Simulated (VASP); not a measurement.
# A VASP study of Aluminum (PBEsol): structure first, properties next, part 3 of 5

How well does PBEsol reproduce what experiment finds for Aluminum? The cell is relaxed first, and properties follow on it. The start is a cell from a database of measured crystal structures.

VASP 6.6.1; PBEsol; plane waves and PAW (Al).

Still holding for the runs below: This run has no spin polarisation. Its electron count is odd, so without a moment it is a metal by construction.

So far. Step 5 (Band structure (PBEsol)): There is no gap at this level. Step 5 (Band structure (PBEsol)): Of the bands kept, 2 cross the Fermi level on this path.

## 6. Total and projected DOS (PBEsol)

A density of states needs more k-points than a total energy; ISMEAR = -5 takes tetrahedra, and LORBIT projects the states on the PAW spheres. The mesh is finer than in the run before.

INCAR reads:

```
SYSTEM = Al
PREC = Accurate
ENCUT = 400
EDIFF = 1E-06
NELM = 100
ISMEAR = -5
SIGMA = 0.2
LREAL = .FALSE.
ALGO = Normal
GGA = PS
NBANDS = 12
LORBIT = 11
LWAVE = .FALSE.
LCHARG = .FALSE.
KPAR = 2
NEDOS = 2001
```

POSCAR reads:

```
Al
1.0
    0.0000000000      2.0056823303      2.0056823303
    2.0056823303      0.0000000000      2.0056823303
    2.0056823303      2.0056823303      0.0000000000
Al
1
Direct
    0.0000000000      0.0000000000      0.0000000000
```

KPOINTS reads:

```
Automatic mesh
0
Gamma
14 14 14
0 0 0
```

PAW data sets: Al (PBE family, release 64).

Run with:

```
$ mpirun -np 2 vasp_std
```

The log of the run:

```text
[... set-up lines as in an earlier step ...]
 entering main loop
       N       E                     dE             d eps       ncg     rms          rms(c)
DAV:   1    -0.112003294031E+01   -0.11200E+01   -0.69029E+02  2532   0.103E+02
DAV:   2    -0.408318425678E+01   -0.29632E+01   -0.29211E+01  3404   0.281E+01
DAV:   3    -0.411528487256E+01   -0.32101E-01   -0.32322E-01  3128   0.208E+00
DAV:   4    -0.411539065029E+01   -0.10578E-03   -0.10740E-03  2996   0.140E-01
DAV:   5    -0.411539137017E+01   -0.71989E-06   -0.73121E-06  3188   0.993E-03    0.145E+00
DAV:   6    -0.409800930946E+01    0.17382E-01   -0.17993E-03  2944   0.127E-01    0.827E-01
DAV:   7    -0.408641566957E+01    0.11594E-01   -0.50457E-03  2908   0.203E-01    0.174E-01
DAV:   8    -0.408641977177E+01   -0.41022E-05   -0.43522E-05  3168   0.297E-02    0.122E-02
DAV:   9    -0.408642139856E+01   -0.16268E-05   -0.59598E-07  3008   0.283E-03    0.205E-03
DAV:  10    -0.408642101372E+01    0.38484E-06   -0.51517E-09  1988   0.314E-04
   1 F= -.40864210E+01 E0= -.40864210E+01  d E =0.000000E+00
 -----------------------------------------------------------------------------
|                                                                             |
|           W    W    AA    RRRRR   N    N  II  N    N   GGGG   !!!           |
|           W    W   A  A   R    R  NN   N  II  NN   N  G    G  !!!           |
|           W    W  A    A  R    R  N N  N  II  N N  N  G       !!!           |
|           W WW W  AAAAAA  RRRRR   N  N N  II  N  N N  G  GGG   !            |
|           WW  WW  A    A  R   R   N   NN  II  N   NN  G    G                |
|           W    W  A    A  R    R  N    N  II  N    N   GGGG   !!!           |
|                                                                             |
|     Tetrahedron method does not include variations of the Fermi             |
|     occupations, so forces and stress will be inaccurate. We suggest        |
|     using a different smearing scheme ISMEAR = 1 or 2 for metals in         |
|     relaxations.                                                            |
|                                                                             |
 -----------------------------------------------------------------------------
```

Elapsed: 6.8 s, on 2 MPI ranks of Intel Xeon Platinum 8259CL at 2.50GHz (Skylake/Cascade Lake), shared host; peak memory 0.23 GiB; 10 s of CPU time.

Parts of OUTCAR (step 6):

```text
   k-points           NKPTS =    104   k-points in BZ     NKDIM =    104   number of bands    NBANDS=     12

   NELECT =       3.0000    total number of electrons

 E-fermi :   8.2138

 k-point     1 :       0.0000    0.0000    0.0000
  band No.  band energies     occupation
      1      -3.1004      2.00000
      2      20.9075      0.00000
      3      20.9075      0.00000
      4      20.9075      0.00000
      5      22.5625      0.00000
      6      22.5625      0.00000
    ...

  Total       -0.0295982     -0.0295982     -0.0295982      0.0000000     -0.0000000      0.0000000
  in kB       -2.9387303     -2.9387303     -2.9387303      0.0000000     -0.0000000      0.0000000
  external PRESSURE =      -2.9387303 kB  Pullay stress =       0.0000000 kB

 POSITION                                       TOTAL-FORCE (eV/Angst)
 -----------------------------------------------------------------------------------
      0.00000      0.00000      0.00000         0.000000     -0.000000     -0.000000
 -----------------------------------------------------------------------------------
    total drift:                                0.000000      0.000000     -0.000000

  FREE ENERGIE OF THE ION-ELECTRON SYSTEM (eV)
  ---------------------------------------------------
  free  energy   TOTEN  =        -4.0864210137 eV

  energy  without entropy=       -4.0864210137  energy(sigma->0) =       -4.08642101

[... 6 parts as in an earlier step ...]

[... 10 further parts left out ...]
```

With tetrahedra the forces and stress of a metal are not exact derivatives of the energy.

Numbers from this step:

| Item | Value |
| --- | --- |
| SCF cycles | 10 |
| irreducible k-points | 104 |
| free energy (TOTEN) | -4.086 eV |
| Fermi energy | 8.214 eV |
| pressure | -0.2939 GPa |
| DOS at the Fermi level | 0.3539 states/eV/cell |

The density of states has structure finer than the step of the table below, so its rows give means over 0.5 eV, whole bins alone (the curve runs from -12.0 to 7.93 eV). Peaks (eV: height): total -3.06: 0.392, -0.66: 0.425, 5.76: 0.627; Al p 5.76: 0.139; Al s -6.70: 0.0458, -2.99: 0.0419, 0.65: 0.045, 2.90: 0.0507.

States under -12.0 eV and over 7.9 eV are left out. Table of density of states by energy, zero at the Fermi level; means over each step; values in states/eV/cell:

| energy (eV) | total | Al p | Al s |
| --- | --- | --- | --- |
| -11.5 | 0.00127 | 0 | 3.4e-4 |
| -11.0 | 0.0553 | 4.5e-4 | 0.0147 |
| -10.5 | 0.0990 | 0.00178 | 0.0254 |
| -10.0 | 0.128 | 0.00353 | 0.0316 |
| -9.5 | 0.152 | 0.00569 | 0.0360 |
| -9.0 | 0.174 | 0.00809 | 0.0395 |
| -8.5 | 0.192 | 0.0108 | 0.0416 |
| -8.0 | 0.211 | 0.0137 | 0.0436 |
| -7.5 | 0.226 | 0.0168 | 0.0444 |
| -7.0 | 0.243 | 0.0201 | 0.0453 |
| -6.5 | 0.258 | 0.0238 | 0.0454 |
| -6.0 | 0.273 | 0.0279 | 0.0446 |
| -5.5 | 0.294 | 0.0335 | 0.0437 |
| -5.0 | 0.328 | 0.0418 | 0.0426 |
| -4.5 | 0.317 | 0.0438 | 0.0365 |
| -4.0 | 0.301 | 0.0430 | 0.0333 |
| -3.5 | 0.356 | 0.0518 | 0.0389 |
| -3.0 | 0.384 | 0.0574 | 0.0408 |
| -2.5 | 0.360 | 0.0551 | 0.0361 |
| -2.0 | 0.325 | 0.0478 | 0.0356 |
| -1.5 | 0.357 | 0.0555 | 0.0339 |
| -1.0 | 0.393 | 0.0586 | 0.0364 |
| -0.5 | 0.406 | 0.0616 | 0.0335 |
| 0.0 | 0.364 | 0.0536 | 0.0336 |
| 0.5 | 0.418 | 0.0579 | 0.0433 |
| 1.0 | 0.410 | 0.0581 | 0.0396 |
| 1.5 | 0.430 | 0.0619 | 0.0405 |
| 2.0 | 0.437 | 0.0638 | 0.0420 |
| 2.5 | 0.445 | 0.0655 | 0.0439 |
| 3.0 | 0.458 | 0.0686 | 0.0478 |
| 3.5 | 0.476 | 0.0740 | 0.0459 |
| 4.0 | 0.481 | 0.0771 | 0.0450 |
| 4.5 | 0.495 | 0.0838 | 0.0448 |
| 5.0 | 0.542 | 0.102 | 0.0438 |
| 5.5 | 0.578 | 0.120 | 0.0403 |
| 6.0 | 0.583 | 0.126 | 0.0356 |
| 6.5 | 0.550 | 0.119 | 0.0306 |
| 7.0 | 0.529 | 0.114 | 0.0262 |
| 7.5 | 0.520 | 0.109 | 0.0234 |

The finer mesh and the other smearing move the Fermi level by -0.10 eV from the 10×10×10 run, one measure of the sampling error in the zero of the bands above.

## 7. Core-level energies (PBEsol)

ICORELEVEL = 1 prints the core eigenvalues in the potential of the ground state.

INCAR reads:

```
SYSTEM = Al
PREC = Accurate
ENCUT = 400
EDIFF = 1E-06
NELM = 100
ISMEAR = 1
SIGMA = 0.2
LREAL = .FALSE.
ALGO = Normal
GGA = PS
NBANDS = 7
LORBIT = 11
LWAVE = .FALSE.
LCHARG = .FALSE.
KPAR = 2
ICORELEVEL = 1
```

POSCAR is that of step 6.

KPOINTS reads:

```
Automatic mesh
0
Gamma
10 10 10
0 0 0
```

Run with:

```
$ mpirun -np 2 vasp_std
```

The log of the run:

```text
[... set-up lines as in an earlier step ...]
 entering main loop
       N       E                     dE             d eps       ncg     rms          rms(c)
DAV:   1    -0.298106901157E+01   -0.29811E+01   -0.76575E+02   693   0.181E+02
DAV:   2    -0.409682782425E+01   -0.11158E+01   -0.10091E+01   910   0.184E+01
DAV:   3    -0.410271036049E+01   -0.58825E-02   -0.58768E-02   882   0.141E+00
DAV:   4    -0.410272124876E+01   -0.10888E-04   -0.10888E-04  1001   0.490E-02
DAV:   5    -0.410272125178E+01   -0.30238E-08   -0.24870E-08   903   0.735E-04    0.144E+00
DAV:   6    -0.408506636357E+01    0.17655E-01   -0.22242E-03   861   0.221E-01    0.815E-01
DAV:   7    -0.407321069287E+01    0.11856E-01   -0.60152E-03   805   0.350E-01    0.171E-01
DAV:   8    -0.407319424953E+01    0.16443E-04   -0.23655E-05  1022   0.367E-02    0.939E-03
DAV:   9    -0.407319350294E+01    0.74659E-06   -0.35205E-07   868   0.288E-03
   1 F= -.40731935E+01 E0= -.40722155E+01  d E =-.293390E-02
```

Run time: 2.6 s. Hardware: 2 MPI ranks; peak memory 0.21 GiB; 3.1 s of CPU time.

From OUTCAR (step 7):

```text
   NELECT =       3.0000    total number of electrons

 the core state eigenenergies are
   1-  1s  -1497.9240  2s    -95.1769  2p    -56.6355

 E-fermi :   8.3090

 k-point     5 :       0.4000    0.0000    0.0000
  band No.  band energies     occupation
      1       1.2438      2.00000
      2       6.5146      2.00000
      3      19.2109      0.00000
      4      19.2109      0.00000
      5      20.7874      0.00000
      6      20.7874      0.00000
      7      22.8998      0.00000

  Total        0.0054196      0.0054196      0.0054196     -0.0000000      0.0000000     -0.0000000
  in kB        0.5380998      0.5380998      0.5380998     -0.0000000      0.0000000     -0.0000000
  external PRESSURE =       0.5380998 kB  Pullay stress =       0.0000000 kB

  FREE ENERGIE OF THE ION-ELECTRON SYSTEM (eV)
  ---------------------------------------------------
  free  energy   TOTEN  =        -4.0731935029 eV

  energy  without entropy=       -4.0702596077  energy(sigma->0) =       -4.07221554

[... 14 parts as in an earlier step ...]

[... 3 further parts left out ...]
```

These are scalar-relativistic Kohn-Sham levels of the ground state, with no core hole, so they are not binding energies.

This step gave:

```
SCF cycles           : 9
bands                : 7
irreducible k-points : 47
free energy (TOTEN)  : -4.073 eV
Fermi energy         : 8.309 eV
pressure             : 0.05381 GPa
```

Kohn-Sham core levels. Core levels, by row:

| atom | shell | level below the Fermi level (eV) |
| --- | --- | --- |
| Al1 | 1s | 1506 |
| Al1 | 2s | 103.5 |
| Al1 | 2p | 64.94 |

## 8. Optical spectrum (PBEsol)

LOPTICS sums transitions from filled to empty bands. The mesh is finer than in the run before. NBANDS is raised for it.

INCAR: that of step 7 with these lines changed.

```diff
@@ -10,3 +10,3 @@
 GGA = PS
-NBANDS = 7
+NBANDS = 9
 LORBIT = 11
@@ -15,2 +15,4 @@
 KPAR = 2
-ICORELEVEL = 1
+LOPTICS = .TRUE.
+NEDOS = 1500
+CSHIFT = 0.1
```

POSCAR is that of step 7.

KPOINTS reads:

```
Automatic mesh
0
Gamma
14 14 14
0 0 0
```

Run with:

```
$ mpirun -np 2 vasp_std
```

The log of the run:

```text
[... set-up lines as in an earlier step ...]
 entering main loop
       N       E                     dE             d eps       ncg     rms          rms(c)
DAV:   1    -0.243264391855E+01   -0.24326E+01   -0.76943E+02  1888   0.139E+02
DAV:   2    -0.409461225122E+01   -0.16620E+01   -0.16260E+01  2649   0.229E+01
DAV:   3    -0.411374688864E+01   -0.19135E-01   -0.18989E-01  2291   0.185E+00
DAV:   4    -0.411380255536E+01   -0.55667E-04   -0.55664E-04  2484   0.111E-01
DAV:   5    -0.411380279705E+01   -0.24169E-06   -0.24237E-06  2326   0.567E-03    0.144E+00
DAV:   6    -0.409631563703E+01    0.17487E-01   -0.20866E-03  2265   0.169E-01    0.819E-01
DAV:   7    -0.408450773797E+01    0.11808E-01   -0.57188E-03  2232   0.270E-01    0.173E-01
DAV:   8    -0.408449282657E+01    0.14911E-04   -0.28456E-05  2353   0.309E-02    0.118E-02
DAV:   9    -0.408449205719E+01    0.76937E-06   -0.43446E-07  2290   0.275E-03
   1 F= -.40844921E+01 E0= -.40843720E+01  d E =-.360204E-03
 optical routines
 imaginary and real dielectric function
 recalculating local potential from charge density
 direction            1
 direction            2
 direction            3
```

The job ended after 5.2 s (2 MPI ranks; peak memory 0.24 GiB).

From OUTCAR (step 8):

```text
   k-points           NKPTS =    104   k-points in BZ     NKDIM =    104   number of bands    NBANDS=      9

   NELECT =       3.0000    total number of electrons

 E-fermi :   8.1464

 k-point     1 :       0.0000    0.0000    0.0000
  band No.  band energies     occupation
      1      -3.1009      2.00000
      2      20.9065      0.00000
      3      20.9065      0.00000
      4      20.9065      0.00000
      5      22.5626      0.00000
      6      22.5626      0.00000
    ...

  Total       -0.0003388     -0.0003388     -0.0003388      0.0000000      0.0000000      0.0000000
  in kB       -0.0336363     -0.0336363     -0.0336363      0.0000000      0.0000000      0.0000000
  external PRESSURE =      -0.0336363 kB  Pullay stress =       0.0000000 kB

  FREE ENERGIE OF THE ION-ELECTRON SYSTEM (eV)
  ---------------------------------------------------
  free  energy   TOTEN  =        -4.0844920572 eV

  energy  without entropy=       -4.0841318530  energy(sigma->0) =       -4.08437199

 plasma frequency squared (from intraband transitions) (eV^2)
  --------------------------------------------------------------------------------------
     179.154       0.000       0.000
      -0.000     179.154      -0.000
      -0.000       0.000     179.154

[... 8 parts as in an earlier step ...]

[... 9 further parts left out ...]
```

These are independent-particle spectra without excitons or local fields, and fine structure depends on the mesh and on CSHIFT. The intraband (Drude) part is not in this spectrum.

Numbers from this step:

```
bands                   : 9
irreducible k-points    : 104
free energy (TOTEN)     : -4.084 eV
energy at zero smearing : -4.084 eV
Fermi energy            : 8.146 eV
pressure                : -0.003364 GPa
```

The imaginary dielectric function, xx has structure finer than the step of the table below, so its rows give means over 1 eV, whole bins alone (the curve runs from 0 to 25.0 eV). Peaks (eV: height): 0.6: 176, 1.5: 68.0.

The imaginary dielectric function, xx by photon energy; means over each step:

| photon energy (eV) | imaginary dielectric function, xx |
| --- | --- |
| 1 | 70.3 |
| 2 | 20.5 |
| 3 | 9.79 |
| 4 | 0.970 |
| 5 | 1.83 |
| 6 | 0.323 |
| 7 | 0.309 |
| 8 | 0.306 |
| 9 | 0.0971 |
| 10 | 0.162 |
| 11 | 0.0656 |
| 12 | 0.0662 |
| 13 | 0.0525 |
| 14 | 0.0305 |
| 15 | 0.0555 |
| 16 | 0.0230 |
| 17 | 0.0303 |
| 18 | 0.0180 |
| 19 | 0.0253 |
| 20 | 0.0220 |
| 21 | 0.0135 |

Real dielectric function, xx against photon energy:

| photon energy (eV) | real dielectric function, xx |
| --- | --- |
| 0 | 155 |
| 1 | -19.3 |
| 2 | -23.0 |
| 3 | -11.9 |
| 4 | -5.94 |
| 5 | -1.20 |
| 6 | -2.23 |
| 7 | -0.949 |
| 8 | -0.858 |
| 9 | -0.292 |
| 10 | -0.0757 |
| 11 | 0.106 |
| 12 | 0.309 |
| 13 | 0.360 |
| 14 | 0.467 |
| 15 | 0.507 |
| 16 | 0.584 |
| 17 | 0.642 |
| 18 | 0.678 |
| 19 | 0.722 |
| 20 | 0.727 |
| 21 | 0.761 |
| 22 | 0.780 |
| 23 | 0.799 |
| 24 | 0.815 |

## 9. Volume scan with PBEsol, volume scale 0.94

An equation of state needs energies on both sides of the minimum, all on one mesh and cutoff.

INCAR: that of step 8 with these lines changed.

```diff
@@ -10,3 +10,3 @@
 GGA = PS
-NBANDS = 9
+NBANDS = 7
 LORBIT = 11
@@ -15,4 +15,2 @@
 KPAR = 2
-LOPTICS = .TRUE.
-NEDOS = 1500
-CSHIFT = 0.1
+ISIF = 2
```

POSCAR reads:

```
Al
1.0
    0.0000000000      1.9647385493      1.9647385493
    1.9647385493      0.0000000000      1.9647385493
    1.9647385493      1.9647385493      0.0000000000
Al
1
Direct
    0.0000000000      0.0000000000      0.0000000000
```

KPOINTS reads:

```
Automatic mesh
0
Gamma
10 10 10
0 0 0
```

Run with:

```
$ mpirun -np 2 vasp_std
```

The log of the run:

```text
[... set-up lines as in an earlier step ...]
 entering main loop
       N       E                     dE             d eps       ncg     rms          rms(c)
DAV:   1    -0.252778123575E+01   -0.25278E+01   -0.73490E+02   714   0.178E+02
DAV:   2    -0.407979939304E+01   -0.15520E+01   -0.15409E+01   882   0.211E+01
DAV:   3    -0.408807312020E+01   -0.82737E-02   -0.82713E-02   882   0.164E+00
DAV:   4    -0.408808560855E+01   -0.12488E-04   -0.12489E-04  1001   0.566E-02
DAV:   5    -0.408808560971E+01   -0.11516E-08   -0.14199E-08   945   0.586E-04    0.156E+00
DAV:   6    -0.406942622552E+01    0.18659E-01   -0.19113E-03   861   0.205E-01    0.883E-01
DAV:   7    -0.405686831983E+01    0.12558E-01   -0.52481E-03   819   0.329E-01    0.191E-01
DAV:   8    -0.405684894216E+01    0.19378E-04   -0.22924E-05  1022   0.357E-02    0.235E-02
DAV:   9    -0.405684830253E+01    0.63963E-06   -0.31004E-07   903   0.289E-03
   1 F= -.40568483E+01 E0= -.40567986E+01  d E =-.149061E-03
```

Elapsed: 2.4 s, on 2 MPI ranks; peak memory 0.2 GiB.

From OUTCAR (step 9):

```text
   ENCUT  =  400.0 eV  29.40 Ry    5.42 a.u.   4.53  4.53  4.53*2*pi/ulx,y,z

   NELECT =       3.0000    total number of electrons

 E-fermi :   8.9590

 k-point     1 :       0.0000    0.0000    0.0000
  band No.  band energies     occupation
      1      -2.8702      2.00000
      2      21.9244      0.00000
      3      21.9244      0.00000
      4      21.9244      0.00000
      5      24.0727      0.00000
      6      24.0727      0.00000
    ...

  Total        0.5356739      0.5356739      0.5356739      0.0000000      0.0000000     -0.0000000
  in kB       56.5805018     56.5805018     56.5805018      0.0000000      0.0000000     -0.0000000
  external PRESSURE =      56.5805018 kB  Pullay stress =       0.0000000 kB

 POSITION                                       TOTAL-FORCE (eV/Angst)
 -----------------------------------------------------------------------------------
      0.00000      0.00000      0.00000        -0.000000      0.000000     -0.000000
 -----------------------------------------------------------------------------------
    total drift:                                0.000000     -0.000000     -0.000000

  FREE ENERGIE OF THE ION-ELECTRON SYSTEM (eV)
  ---------------------------------------------------
  free  energy   TOTEN  =        -4.0568483025 eV

  energy  without entropy=       -4.0566992419  energy(sigma->0) =       -4.05679862

[... 4 parts as in an earlier step ...]

[... 12 further parts left out ...]
```

The scan keeps the cell's shape and the fractional positions fixed.

Numbers from this step:

```
bands                : 7
irreducible k-points : 47
free energy (TOTEN)  : -4.057 eV
Fermi energy         : 8.959 eV
pressure             : 5.658 GPa
```

The pressure here is 5.66 GPa.

## 10. Volume scan with PBEsol, volume scale 0.96

INCAR is that of step 9.

POSCAR reads:

```
Al
1.0
    0.0000000000      1.9785751921      1.9785751921
    1.9785751921      0.0000000000      1.9785751921
    1.9785751921      1.9785751921      0.0000000000
Al
1
Direct
    0.0000000000      0.0000000000      0.0000000000
```

KPOINTS is that of step 9.

Run with:

```
$ mpirun -np 2 vasp_std
```

The log of the run:

```text
[... set-up lines as in an earlier step ...]
 entering main loop
       N       E                     dE             d eps       ncg     rms          rms(c)
DAV:   1    -0.316636959135E+01   -0.31664E+01   -0.77041E+02   700   0.180E+02
DAV:   2    -0.409100700752E+01   -0.92464E+00   -0.90078E+00   903   0.173E+01
DAV:   3    -0.409673948088E+01   -0.57325E-02   -0.57315E-02   903   0.142E+00
DAV:   4    -0.409674642883E+01   -0.69480E-05   -0.69481E-05   980   0.417E-02
DAV:   5    -0.409674643437E+01   -0.55392E-08   -0.64364E-08   952   0.106E-03    0.152E+00
DAV:   6    -0.407844902137E+01    0.18297E-01   -0.20174E-03   875   0.211E-01    0.860E-01
DAV:   7    -0.406613921710E+01    0.12310E-01   -0.55051E-03   805   0.336E-01    0.184E-01
DAV:   8    -0.406612104074E+01    0.18176E-04   -0.23569E-05   980   0.366E-02    0.167E-02
DAV:   9    -0.406612035412E+01    0.68662E-06   -0.34323E-07   875   0.301E-03
   1 F= -.40661204E+01 E0= -.40657406E+01  d E =-.113915E-02
```

Run time: 2.4 s. Hardware: 2 MPI ranks; peak memory 0.2 GiB.

Parts of OUTCAR (step 10):

```text
   ENCUT  =  400.0 eV  29.40 Ry    5.42 a.u.   4.56  4.56  4.56*2*pi/ulx,y,z

   NELECT =       3.0000    total number of electrons

 E-fermi :   8.7362

 k-point     1 :       0.0000    0.0000    0.0000
  band No.  band energies     occupation
      1      -2.9509      2.00000
      2      21.5729      0.00000
      3      21.5729      0.00000
      4      21.5729      0.00000
      5      23.5507      0.00000
      6      23.5507      0.00000
    ...

  Total        0.3430519      0.3430519      0.3430519      0.0000000     -0.0000000      0.0000000
  in kB       35.4799285     35.4799285     35.4799285      0.0000000     -0.0000000      0.0000000
  external PRESSURE =      35.4799285 kB  Pullay stress =       0.0000000 kB

 POSITION                                       TOTAL-FORCE (eV/Angst)
 -----------------------------------------------------------------------------------
      0.00000      0.00000      0.00000         0.000000      0.000000      0.000000
 -----------------------------------------------------------------------------------
    total drift:                                0.000000      0.000000      0.000000

  FREE ENERGIE OF THE ION-ELECTRON SYSTEM (eV)
  ---------------------------------------------------
  free  energy   TOTEN  =        -4.0661203541 eV

  energy  without entropy=       -4.0649812025  energy(sigma->0) =       -4.06574064

[... 5 parts as in an earlier step ...]

[... 11 further parts left out ...]
```

Numbers from this step:

```yaml
free_energy_toten: -4.066 eV
energy_at_zero_smearing: -4.066 eV
fermi_energy: 8.736 eV
pressure: 3.548 GPa
```

The pressure falls from 5.66 to 3.55 GPa.

The run ends at a pressure of 3.55 GPa.

(Continued in part 4 of 5.)

[Lines on the potential files, build, host, timing and source positions are cut from VASP's logs without a mark.]

[Logs are printed without paths, hosts, clocks, repeated set-up lines and the standing remarks that a program may print on its own settings, such as how far it seeks lower states.]

[Hosts, paths, dates, database ids (printed as entryN), source tags and the programs' standing remarks are cut or masked in the printed files.]

[A measured line is paired with the nearest computed mode of its activity, which favours agreement.]

[In band tables of VASP the shares of atoms and orbitals are scaled to a sum of 1 inside the atoms' spheres.]
